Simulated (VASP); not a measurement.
These are PBE GGA + U (Dudarev), VASP's PBE PAW potentials (set 64) (plane waves; VASP) values and carry that method's errors.

The input files of a VASP run:

### INCAR
```
ALGO=Normal
EDIFF=1E-6
ENCUT=520
GGA=PE
ISIF=2
ISMEAR=1
LASPH=.TRUE.
LCHARG=.FALSE.
LDAU=.TRUE.
LDAUJ=0 0
LDAUL=2 -1
LDAUPRINT=1
LDAUTYPE=2
LDAUU=3.0 0
LMAXMIX=4
LORBIT=10
LREAL=.FALSE.
LWAVE=.FALSE.
NELM=100
PREC=Accurate
SIGMA=0.1
SYSTEM=VN
```

File POSCAR:
```
VN
1
    0.0000000000     2.0700000000     2.0700000000
    2.0700000000     0.0000000000     2.0700000000
    2.0700000000     2.0700000000     0.0000000000
V N
1 1
Direct
  0.0000000000   0.0000000000   0.0000000000
  0.5000000000   0.5000000000   0.5000000000
```

KPOINTS:
```
K-points
0
G
14 14 14
0 0 0
```

POTCAR, in this order: V_sv N (PBE.64 set). Program: vasp_std.

Output

**OSZICAR**
```
       N       E                     dE             d eps       ncg     rms          rms(c)
DAV:   1     0.150010935151E+03    0.15001E+03   -0.10019E+04  2704   0.157E+03
DAV:   2    -0.139814879835E+02   -0.16399E+03   -0.15908E+03  2899   0.426E+02
DAV:   3    -0.218071195142E+02   -0.78256E+01   -0.77139E+01  2992   0.943E+01
DAV:   4    -0.219257011263E+02   -0.11858E+00   -0.11841E+00  3064   0.113E+01
DAV:   5    -0.219269407272E+02   -0.12396E-02   -0.12395E-02  3104   0.112E+00    0.287E+01
DAV:   6    -0.170874240264E+02    0.48395E+01   -0.35432E+01  3468   0.747E+01    0.925E+00
DAV:   7    -0.162237341850E+02    0.86369E+00   -0.77407E+00  3173   0.353E+01    0.860E+00
DAV:   8    -0.161018388969E+02    0.12190E+00   -0.75697E-01  2907   0.127E+01    0.128E+00
DAV:   9    -0.160880139759E+02    0.13825E-01   -0.41265E-02  2913   0.292E+00    0.471E-01
DAV:  10    -0.160859131570E+02    0.21008E-02   -0.63003E-03  3556   0.113E+00    0.295E-01
DAV:  11    -0.160855947009E+02    0.31846E-03   -0.19342E-03  2754   0.590E-01    0.113E-01
DAV:  12    -0.160856194961E+02   -0.24795E-04   -0.54561E-04  2769   0.315E-01    0.942E-02
DAV:  13    -0.160855782024E+02    0.41294E-04   -0.14773E-04  2729   0.179E-01    0.333E-03
DAV:  14    -0.160855782696E+02   -0.67164E-07   -0.18266E-06  2037   0.157E-02
   1 F= -.16085578E+02 E0= -.16085621E+02  d E =0.129560E-03
```

OUTCAR:
```
------------------------ aborting loop because EDIFF is reached ----------------------------------------
  FORCE on cell =-STRESS in cart. coord.  units (eV):
  Direction    XX          YY          ZZ          XY          YZ          ZX
  --------------------------------------------------------------------------------------
  Total        0.3657288      0.3657288      0.3657288     -0.0000000      0.0000000      0.0000000
  in kB       33.0315295     33.0315295     33.0315295     -0.0000000      0.0000000      0.0000000
  external PRESSURE =      33.0315295 kB  Pullay stress =       0.0000000 kB
  volume of cell :       17.74
      direct lattice vectors                 reciprocal lattice vectors
     0.000000000  2.070000000  2.070000000    -0.241545894  0.241545894  0.241545894
     2.070000000  0.000000000  2.070000000     0.241545894 -0.241545894  0.241545894
     2.070000000  2.070000000  0.000000000     0.241545894  0.241545894 -0.241545894
  FREE ENERGIE OF THE ION-ELECTRON SYSTEM (eV)
  ---------------------------------------------------
  free  energy   TOTEN  =       -16.0855782696 eV

  energy  without entropy=      -16.0857078301  energy(sigma->0) =      -16.08562146

 total charge

# of ion       s       p       d       tot
------------------------------------------
    1        2.242   6.278   3.055  11.576
    2        1.244   2.525   0.000   3.769
--------------------------------------------------
tot          3.486   8.803   3.055  15.345
```
(Selected blocks of OUTCAR.)

The compound is VN in the rock salt structure, which distorts at low temperature. The cell was not relaxed at this level. The run is one of a series of settings (LDAU = .TRUE., LDAUJ = 0 0, LDAUL = 2 -1, LDAUTYPE = 2, LDAUU = 3.0 0 against the base run), some of them coarse on purpose. The run is not spin-polarised, so no magnetic state was tried. VASP warned that the highest band is occupied, so more bands are needed.
